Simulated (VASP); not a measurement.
Given:

```
HgSe
1.0
    0.00000     3.09438     3.09438
    3.09438     0.00000     3.09438
    3.09438     3.09438     0.00000
Hg Se
1 1
Direct
  0.00000   0.00000   0.00000
  0.25000   0.25000   0.25000
```

All values below come from r2SCAN meta-GGA with spin-orbit coupling, VASP's PBE PAW potentials (set 64) (plane waves; VASP). Settings: 400 eV cut-off, 9×9×9 Γ-centred mesh, Gaussian smearing of 0.050 eV, potentials Hg Se.

### Question
Predict the energy per atom (σ→0), band gap (over mesh and band path) with the smallest direct gap where there is one.

### Answer

```json
{
  "band gap (over mesh and band path)": "none (metal, semimetal or under 0.01 eV)",
  "energy per atom (σ→0)": "-32.219 eV/atom"
}
```

The absolute energy has meaning only against runs of the same code, potentials and settings.

The compound is HgSe in the zinc blende structure. It was relaxed first, which changed the volume by +5 %.
